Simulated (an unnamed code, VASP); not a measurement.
# PtSe2 in two plane-wave programs

Aim: how closely do two programs agree when they are given the same cell, functional and k mesh? Of the first pair: The cell is taken from a series of runs on this material, whose earlier steps may have relaxed, scaled, displaced or heated it; both programs get it as it stands.

Method: plane waves, with VASP 6.6.1 beside it; PBE, in the unnamed code.

### 1. Starting point

The cell holds 3 atoms: 1 Pt and 2 Se. Its edges and angles: a = 3.650 Å, b = 3.650 Å, c = 20.000 Å, α = 90.0°, β = 90.0°, γ = 120.0°. Vacuum lies along c.

As a file:

```xyz
3
Lattice="3.6500 0.0000 0.0000 -1.8250 3.1610 0.0000 0.0000 0.0000 20.0000" Properties=species:S:1:pos:R:3
Pt    0.0000    0.0000   10.0000
Se    0.0000    2.1073   11.5318
Se    1.8250    1.0537    8.4682
```

### 2. VASP: single point, PBE, pair 1

A single point takes one fixed geometry, so differences don't come from the geometry; what else differs is listed under the comparison.

Lines of VASP's logs that name or quote its potential files are left out.

The input, INCAR:

```
SYSTEM = PtSe2
PREC = Accurate
ENCUT = 400
EDIFF = 1E-06
NELM = 120
ISMEAR = 0
SIGMA = 0.1
LREAL = .FALSE.
ALGO = Normal
GGA = PE
NBANDS = 17
LASPH = .TRUE.
LORBIT = 11
LWAVE = .FALSE.
LCHARG = .FALSE.
ISIF = 2
LDIPOL = .TRUE.
IDIPOL = 3
DIPOL = 0.5 0.5 0.5
LVHAR = .TRUE.
GGA_COMPAT = .FALSE.
EFERMI = MIDGAP
NELMDL = -8
KPAR = 2
```

The input, POSCAR:

```
PtSe2
1.0
    3.6500000000      0.0000000000      0.0000000000
   -1.8250000000      3.1609900000      0.0000000000
    0.0000000000      0.0000000000     20.0000000000
Pt Se
1 2
Direct
    0.0000000000      0.0000000000      0.5000000000
    0.3333333333      0.6666666667      0.5765900000
    0.6666666667      0.3333333333      0.4234100000
```

The input, KPOINTS:

```
Automatic mesh
0
Gamma
6 6 1
0 0 0
```

Potentials, in the order of the species: Pt and Se (PBE family, release 64).

Run with:

```sh
> mpirun -np 2 vasp_std
```

Numbers of over 12 decimals in the logs are rounded to 6 here.

The program printed:

```text
[banner, memory and clock lines left out]
running    2 mpi-ranks, on    1 nodes
 distrk:  each k-point on    1 cores,    2 groups
 distr:  one band on    1 cores,    1 groups

 POSCAR found type information on POSCAR PtSe
 POSCAR found :  2 types and       3 ions
 LDA part: xc-table for (Slater+PW92), standard interpolation
 POSCAR, INCAR and KPOINTS ok, starting setup
 FFT: planning ... GRIDC
 FFT: planning ... GRID_SOFT
 FFT: planning ... GRID
 WAVECAR not read
 entering main loop
       N       E                     dE             d eps       ncg     rms          rms(c)
DAV:   1     0.149174107091E+03    0.14917E+03   -0.65841E+03   238   0.784E+02
DAV:   2    -0.216485937386E+01   -0.15134E+03   -0.14625E+03   374   0.156E+02
DAV:   3    -0.145797828433E+02   -0.12415E+02   -0.12342E+02   305   0.576E+01
DAV:   4    -0.147668621068E+02   -0.18708E+00   -0.18693E+00   288   0.798E+00
DAV:   5    -0.147702463688E+02   -0.33843E-02   -0.33841E-02   314   0.105E+00
DAV:   6    -0.147703683757E+02   -0.12201E-03   -0.12201E-03   320   0.186E-01
DAV:   7    -0.147703723812E+02   -0.40055E-05   -0.40056E-05   337   0.295E-02
DAV:   8    -0.147703725877E+02   -0.20649E-06   -0.20653E-06   289   0.578E-03    0.105E+01
DAV:   9    -0.142240231259E+02    0.54635E+00   -0.44200E+00   254   0.194E+01    0.630E+00
DAV:  10    -0.139780538817E+02    0.24597E+00   -0.12536E+00   257   0.111E+01    0.289E+00
DAV:  11    -0.139473223310E+02    0.30732E-01   -0.89203E-02   312   0.249E+00    0.715E-01
DAV:  12    -0.139434173827E+02    0.39049E-02   -0.18677E-02   286   0.119E+00    0.225E-01
DAV:  13    -0.139433843268E+02    0.33056E-04   -0.28517E-03   302   0.349E-01    0.727E-02
DAV:  14    -0.139433785198E+02    0.58071E-05   -0.82811E-05   313   0.806E-02    0.436E-02
[...]
DAV:  18    -0.139435196273E+02   -0.32062E-04   -0.84345E-06   304   0.143E-02    0.328E-03
DAV:  19    -0.139435404311E+02   -0.20804E-04   -0.16246E-06   237   0.745E-03    0.125E-03
DAV:  20    -0.139435538108E+02   -0.13380E-04   -0.72534E-07   212   0.306E-03    0.102E-03
DAV:  21    -0.139435567825E+02   -0.29717E-05   -0.21345E-07   234   0.193E-03    0.376E-04
DAV:  22    -0.139435581515E+02   -0.13689E-05   -0.16022E-07   241   0.108E-03    0.326E-04
DAV:  23    -0.139435605284E+02   -0.23769E-05   -0.53594E-08   225   0.729E-04    0.173E-04
DAV:  24    -0.139435617784E+02   -0.12500E-05   -0.30500E-08   221   0.473E-04    0.116E-04
DAV:  25    -0.139435623243E+02   -0.54595E-06   -0.13738E-08   231   0.332E-04
   1 F= -.13943562E+02 E0= -.13943562E+02  d E =-.283078E-12
```

From OUTCAR (step 2):

```text
ion  position               nearest neighbor table
   1  0.000  0.000  0.500-   2 2.61   3 2.61   3 2.61   2 2.61   3 2.61   2 2.61
   2  0.333  0.667  0.577-   1 2.61   1 2.61   1 2.61
   3  0.667  0.333  0.423-   1 2.61   1 2.61   1 2.61

  LATTYP: Found a hexagonal cell.
 ALAT       =     3.6500000000
 C/A-ratio  =     5.4794520548

 Subroutine GETGRP returns: Found 12 space group operations
 (whereof 12 operations were pure point group operations)

The static configuration has the point symmetry D_3d.

 Found      7 irreducible k-points:

   k-points           NKPTS =      7   k-points in BZ     NKDIM =      7   number of bands    NBANDS=     17

   dimension x,y,z NGX =    24 NGY =   24 NGZ =  140
   dimension x,y,z NGXF=    48 NGYF=   48 NGZF=  280

   ENCUT  =  400.0 eV  29.40 Ry    5.42 a.u.   5.95  5.95 32.61*2*pi/ulx,y,z

   NELECT =      22.0000    total number of electrons

 k-points in reciprocal lattice and weights: Automatic mesh
   0.00000000  0.00000000  0.00000000       0.028
   0.16666667  0.00000000  0.00000000       0.167
   0.33333333  0.00000000  0.00000000       0.167
   0.50000000  0.00000000  0.00000000       0.083
   0.16666667  0.16666667  0.00000000       0.167
   0.33333333  0.16666667  0.00000000       0.333
   0.33333333  0.33333333  0.00000000       0.056

 dipolmoment           0.000000      0.000000     -0.000000 electrons x Angstroem

 average (electrostatic) potential at core
       1 -76.5843       2 -60.7417       3 -60.7417

 E-fermi :  -1.8419

 k-point     1 :       0.0000    0.0000    0.0000
  band No.  band energies     occupation
    ...
      7      -5.1524      2.00000
      8      -4.3488      2.00000
      9      -3.7499      2.00000
     10      -2.3433      2.00000
     11      -2.3433      2.00000
     12      -0.1343      0.00000
     13      -0.1343      0.00000
     14       1.5061      0.00000
     15       2.5529      0.00000
     16       2.9196      0.00000
    ...

 k-point     2 :       0.1667    0.0000    0.0000
  band No.  band energies     occupation
    ...
      7      -5.2555      2.00000
      8      -4.7397      2.00000
      9      -3.4068      2.00000
     10      -2.8363      2.00000
     11      -2.4075      2.00000
     12      -1.3185      0.00000
     13      -0.3964      0.00000
     14       2.3690      0.00000
     15       2.9350      0.00000
     16       3.3989      0.00000
    ...

 k-point     3 :       0.3333    0.0000    0.0000
  band No.  band energies     occupation
    ...
      7      -5.0248      2.00000
      8      -4.9631      2.00000
      9      -4.2603      2.00000
     10      -3.3190      2.00000
     11      -3.0416      2.00000
     12      -1.1172      0.00000
     13      -0.5009      0.00000
     14       2.0796      0.00000
     15       3.4972      0.00000
     16       4.0567      0.00000
    ...

  Total       -1.5592244     -1.5592217     -5.1430192      0.0000000      0.0000000     -0.0000000
  in kB      -10.8261299    -10.8261112    -35.7094157      0.0000000      0.0000000     -0.0000000
  external PRESSURE =     -19.1205522 kB  Pullay stress =       0.0000000 kB

  energy-cutoff  :      400.00
  volume of cell :      230.75
      direct lattice vectors                 reciprocal lattice vectors
     3.650000000  0.000000000  0.000000000     0.273972603  0.158178292  0.000000000
    -1.825000000  3.160990000  0.000000000     0.000000000  0.316356584  0.000000000
     0.000000000  0.000000000 20.000000000     0.000000000  0.000000000  0.050000000

 POSITION                                       TOTAL-FORCE (eV/Angst)
 -----------------------------------------------------------------------------------
      0.00000      0.00000     10.00000        -0.000000      0.000000      0.000000
     -0.00000      2.10733     11.53180         0.000000      0.000000     -1.669974
      1.82500      1.05366      8.46820        -0.000000     -0.000000      1.669974
 -----------------------------------------------------------------------------------
    total drift:                               -0.000000      0.000000     -0.000000

  FREE ENERGIE OF THE ION-ELECTRON SYSTEM (eV)
  ---------------------------------------------------
  free  energy   TOTEN  =       -13.9435623243 eV

  energy  without entropy=      -13.9435623243  energy(sigma->0) =      -13.94356232

 vacuum level on the upper side and lower side of the slab         2.875         2.875

 total charge
# of ion       s       p       d       tot
------------------------------------------
    1        0.620   0.565   7.937   9.122
    2        1.482   2.201   0.041   3.724
    3        1.482   2.201   0.041   3.724
--------------------------------------------------
tot          3.584   4.967   8.019  16.570

[... 3 further parts left out ...]
```

The run ends at a pressure of -1.91 GPa, with forces up to 1.7 eV/Å.

### 3. The unnamed code: single point, PBE, pair 1

The unnamed code runs on its PAW soft_1 files.

The same cell, functional, mesh and smearing now go to the unnamed code, which takes its cutoff from its data sets.

The input, input.yaml:

```yaml
crystal:
  lattice:
    - [3.65, 0.0, 0.0]
    - [-1.825, 3.16099, 0.0]
    - [0.0, 0.0, 20.0]
  atoms:
    - { symbol: Pt, position: [0.0, 0.0, 0.5] }
    - { symbol: Se, position: [0.333333, 0.666667, 0.57659] }
    - { symbol: Se, position: [0.666667, 0.333333, 0.42341] }
  periodic: [true, true, false]
kpoints:
  mp_grid: { grid: [6, 6, 1] }
hamiltonian:
  xc: pbe
  pseudopotentials: { kind: paw, paw: { folder: soft_1 } }
scf:
  occupations: { method: gaussian, width: 0.1 }
output:
  forces: true
  stress: true
  eigenvalues: true
```

Run with:

```sh
> dft run input.yaml --threads 4 --pin off --max-ram 16384MiB --backend cpu --events-out ev --progress --plain --runs-dir out
```

The program printed:

```text
Warning: crystal.periodic: the lattice vector that does not repeat stood 0.000° off the slab's normal, 20.000 Å along it as the deck builds it. The run solves the slab on a vector along the normal, 29.927 Å long, with every atom where it was (on the deck's vector they left 16.94 Å outside them, and the widest stretch free of ions among them is 1.53 Å). A fractional position that the run reports is one of the run's ce [...]
Warning: the atoms were moved onto the symmetric positions of the space group found under crystal.symmetry.tolerance 1.0e-5 (fractional; no operation is sought that the atoms, as they stand in a round, miss by more than twice it, and no atom is moved by as much as it), and the run uses the moved positions. Before a round's move an operation carried an atom to 3.65e-6 Å from where it should land, the largest such dist [...]
crystal.periodic: the lattice vector that does not repeat stood 0.000° off the slab's normal, 20.000 Å along it as the deck builds it. The run solves the slab on a vector along the normal, 29.927 Å long, with every atom where it was (on the deck's vector they left 16.94 Å outside them, and the widest stretch free of ions among them is 1.53 Å). A fractional position that the run reports is one of the run's cell, which [...]
Engine: dft, aarch64-unknown-linux-gnu
Pseudopotentials: kind: paw
Pseudopotential: Pt, paw, valence charge 18, recommended cutoff 420 eV (normal), soft_1/Pt.paw
Pseudopotential: Se, paw, valence charge 16, recommended cutoff 420 eV (normal), soft_1/Se.paw
Functional definition: PBE
  parameter kappa = 0.804
  parameter beta = 0.066725
  exchange = pbe_x(kappa = kappa, mu = beta*pi^2/3)
  correlation = pbe_c(beta = beta)
Crystal: 3 atoms, lattice volume = 345.288 Å³
Basis set: ecut = 420 eV, 6653 PW (Γ), exchange–correlation on 50×50×432 points (8 copies of the dense FFT grid, shifted against one another)
Bands: 30, of which v1, the nominal top of the filled ones, is band 25 counted from 1 (24 counted from 0)
Symmetry: 12 space group operations
Space group: P-3m1 (ITA 164), of the structure as read, at distance tolerance 7.0e-5 Å
k-points: 7 of 36
Non-local potential: Pt, projectors of the file, l = 0: 3, l = 1: 2, l = 2: 2, l = 3: 1
Non-local potential: Se, projectors of the file, l = 0: 2, l = 1: 2, l = 2: 3, l = 3: 1
PAW form: soft (Blöchl's): semilocal exchange-correlation on the pseudo side does not see the compensation charge
PAW one-centre angular grid: Pt, 590 points (default); XC on 64 Gauss nodes
PAW one-centre angular grid: Se, 590 points (default); XC on 64 Gauss nodes
Initial density: superposition of atomic densities (neutral atoms: chi_scale 0, normalization atom)
Initial wavefunctions: pseudopotential atomic-orbital guess
Functional: x = pbe(κ = 0.804, μ = 0.219515), c = pbe(β = 0.066725)
SCF iter   1: F=—  HF=-23464.519416 eV  |F-HF|=—  |Δ(HF+E_count)|=         —  Δρ=3.46e-2  dr2=4.58e0  ethr=3.10e-3  ⟨swp⟩=11.4  Hψ=1220  notcnv=0
preconditioner: auto → Resta (q_TF=auto, 1.977 Å⁻¹)  ε∞=2.1  [insulator: Δε(μ)=1.465 eV  Ē_g=8.752 eV  σ=0.100 eV  W_gap=1.00  n_scr=18 (ndim 8)  ℏωp=9.4 eV  f_vac=0.772  D(μ)=0.00/eV (n_scr^D=0)  ε∞_Penn≈2.1  vacuum switching on, ρ_ref=5.6e-3 e/Å³]
SCF iter   2: F=—  HF=-23464.445103 eV  |F-HF|=—  |Δ(HF+E_count)|=   7.43e-2  Δρ=2.26e-2  dr2=4.15e0  ethr=3.10e-3  ⟨swp⟩=4.0  Hψ=579  notcnv=0  defer=7
SCF iter   3: F=—  HF=-23463.742852 eV  |F-HF|=—  |Δ(HF+E_count)|=   7.02e-1  Δρ=8.58e-3  dr2=1.06e-1  ethr=3.10e-3  ⟨swp⟩=3.1  Hψ=418  notcnv=0  defer=2
SCF iter   4: F=—  HF=-23463.719627 eV  |F-HF|=—  |Δ(HF+E_count)|=   2.32e-2  Δρ=1.02e-3  dr2=1.93e-3  ethr=2.12e-4  ⟨swp⟩=3.0  Hψ=404  notcnv=0  defer=4
SCF iter   5: F=—  HF=-23463.719521 eV  |F-HF|=—  |Δ(HF+E_count)|=   1.06e-4  Δρ=2.96e-4  dr2=3.23e-4  ethr=3.86e-6  ⟨swp⟩=3.6  Hψ=456  notcnv=0  defer=4
SCF iter   6: F=—  HF=-23463.719516 eV  |F-HF|=—  |Δ(HF+E_count)|=   5.58e-6  Δρ=9.68e-5  dr2=3.56e-5  ethr=6.46e-7  ⟨swp⟩=3.6  Hψ=438  notcnv=0  defer=4
SCF iter   7: F=—  HF=-23463.719640 eV  |F-HF|=—  |Δ(HF+E_count)|=   1.25e-4  Δρ=2.24e-5  dr2=1.89e-6  ethr=7.13e-8  ⟨swp⟩=3.4  Hψ=447  notcnv=0  defer=5
SCF iter   8: F=—  HF=-23463.719642 eV  |F-HF|=—  |Δ(HF+E_count)|=   1.16e-6  Δρ=6.77e-6  dr2=2.50e-7  ethr=3.77e-9  ⟨swp⟩=2.4  Hψ=391  notcnv=0  defer=5
SCF iter   9: F=-23463.719642 eV  HF=-23463.719642 eV  |F-HF|=1.79e-8  |Δ(HF+E_count)|=   9.27e-8  Δρ=2.74e-6  dr2=3.68e-8  ethr=2.00e-10  ⟨swp⟩=15.6  Hψ=1167  notcnv=0
SCF 1 converged in 9 iterations: F = -23463.719642 eV  dr2 = 3.68e-8
  greatest PAW one-centre occupation: 1.000 electrons in one spin orbital (limit 2), on the Pt atom at site 0 (counted from 0), in its partial waves of l = 0
SCF converged after 9 iterations
Free energy (F): -23463.719642 eV
Harris-Foulkes:  -23463.719642 eV  (|F-HF|=1.79e-8)
Internal energy: -23463.719642 eV  (E = F + TS)
E sigma→0 (E₀):  -23463.719642 eV
Fermi energy:    -4.721820 eV
--- Per-component energies (eV) ---
  E_band       = -1832.578325
  E_kinetic    = 811.598154
  E_local      = -124300.062992  (includes V_loc(G=0)·N_el)
  E_nonlocal   = -504.157924
  E_hartree    = 61651.819303
  E_xc         = -399.732099
  E_vxc        = -448.341769  (∫ρ·V_xc dr)
  E_paw        = -13744.524939  (= ΣΔE_a)
  E_vpaw       = -695.265454  (= ΣTr[D̂ρ^β])
  E_aug_tail   = 0.000371  (compensation charges beyond the density's cutoff)
  E_ewald      = 53021.340484
  E_smearing   = -0.000000  (= −TS)
  E_closure    = 0.000000  (closes the sum)
  Σ components = -23463.719642   (vs F -23463.719642, Δ=0.00e0)
--- Forces (eV/Å), atoms counted from 1 ---
  atom   1  Pt     0.00000000     0.00000000     0.00000000
  atom   2  Se    -0.00000000    -0.00000000    -1.66755876
  atom   3  Se     0.00000000     0.00000000     1.66755876
  max |Σ_I F_I| component: 4.44e-16 eV/Å
--- 2D stress c σ (N/m, compression-positive) ---
       -2.106484       0.000000       0.000000
        0.000000      -2.106484       0.000000
        0.000000       0.000000       0.000000
  P = ½ c Tr σ = -2.1065 N/m
--- Band table (eV; the first three rows and the last of 7) ---
  k-point 0: bands = [... 21 lower, -7.2162, -6.6254, -5.2184, -5.2184, -3.0056, -3.0056, -1.3687 (-1.3687°), -0.3708, ... 1 higher]
  k-point 1: bands = [... 21 lower, -7.6086, -6.2835, -5.7066, -5.2813, -4.1865, -3.2668, -0.5027 (-0.5030°), 0.0170, ... 1 higher]
  k-point 2: bands = [... 21 lower, -7.8331, -7.1360, -6.1871, -5.9145, -3.9821, -3.3702, -0.7918, 0.6240, ... 1 higher]
  k-point 6: bands = [... 21 lower, -7.9636, -7.4777, -6.3494, -6.3494, -4.0654, -4.0654, -0.4436, 2.0335, ... 1 higher]
  ° read free of the cell's end (the report's vacuum.weakly_bound_levels)
```

Run time: 1.8 s. Hardware: 4 threads of Arm Neoverse V2, shared host; peak memory 0.65 GiB.

In the SCF lines HF is the Harris–Foulkes energy and dr2 the Hartree energy of the density residual, in eV; the loop may stop once dr2 is under the threshold and the program's other checks hold. Hψ counts applications of the Hamiltonian.

### 4. Differences

Known differences besides the potentials themselves: the unnamed code cuts the interaction across the vacuum, VASP repeats the sheet with a dipole correction (LDIPOL); the data sets hold 50 valence electrons in the unnamed code (on its PAW soft_1 files) and 22 in VASP; the cutoff is 420 eV in the unnamed code and 400 eV in VASP. Total energies have different zeros and are not compared.

Both answers:

```
              quantity  unnamed  VASP  difference
gap on the k mesh (eV)   1.011  1.003      +0.008
```

Forces (eV/Å; atoms numbered as in POSCAR):

```csv
atom,"unnamed code x, y, z","VASP x, y, z"
Pt1,"0.000, 0.000, 0.000","0.000, 0.000, 0.000"
Se2,"0.000, 0.000, -1.668","0.000, 0.000, -1.670"
Se3,"0.000, 0.000, 1.668","0.000, 0.000, 1.670"
```

The forces differ by 1.1 meV/Å r.m.s., which is 0.1 % of the r.m.s. force of 0.787 eV/Å (both taken over all components). A gap on the mesh is an upper bound, since the band edges may lie between its points; neither run holds spin-orbit coupling, which can move the band edges of a compound of Pt. Where the cell holds vacuum, a pressure given here is an average over it and none of the material.

### 5. The unnamed code: relaxation, PBE

The two programs are compared at the cell with which this relaxation starts, whose forces are those of its first step.

The structure compared here is the start of the unnamed-code relaxation; VASP solves that cell, so the two are compared at the walk's first step.

input.yaml, the sections that differ from step 3:

```yaml
crystal:
  lattice:
    - [3.785637032, 0.0, 0.0]
    - [-1.892818516, 3.2784578392, 0.0]
    - [0.0, 0.0, 29.9272]
  atoms:
    - { symbol: Pt, position: [0.0, 0.0, 0.3341441899] }
    - { symbol: Se, position: [0.3333333333, 0.6666666667, 0.3778510869] }
    - { symbol: Se, position: [0.6666666667, 0.3333333333, 0.2904372929] }
  periodic: [true, true, false]
kpoints:
  mp_grid: { grid: [9, 9, 1] }
scf:
  occupations: { method: gaussian, width: 0.02 }
relax:
  adjacent_minimum: "off"
  f_tol: 0.001
  max_steps: 60
# hamiltonian, output: as in step 3
```

The program printed:

```text
[...]
--- Relaxed structure (4 steps of the walk, 3 accepted, 0 SCFs on fresh bases) ---
  F+E_penalty+E_count = -23464.06429678 eV   max|allowed force component| = 4.572e-5 eV/Å
  cell:  # Å, volume = 371.4280 Å³
    - [3.785637, 0.0, 0.0]
    - [-1.892819, 3.278458, 0.0]
    - [0.0, 0.0, 29.9272]
  atoms:
    - { symbol: Pt, position: [0, 0, 0.3341441899] }
    - { symbol: Se, position: [0.333333, 0.666667, 0.377164] }
    - { symbol: Se, position: [0.666667, 0.333333, 0.291124] }
[key lines of the parts left out:]
SCF converged after 5 iterations
Free energy (F): -23464.064297 eV
Fermi energy:    -5.076886 eV
P = ½ c Tr σ = -0.8885 N/m
```

The job ended after 8 s (4 threads of Arm Neoverse V2, shared host; peak memory 0.71 GiB).

[end of part 1 of 2]

[Lines on the potential files, build, host, timing and source positions are cut from VASP's logs without a mark.]

[Logs are printed without paths, hosts, clocks, repeated set-up lines and the standing remarks that a program may print on its own settings, such as how far it seeks lower states.]

[Hosts, paths, dates, database ids (printed as entryN), source tags and the programs' standing remarks are cut or masked in the printed files.]

[VASP runs that did not converge can be left out without a line of their own.]
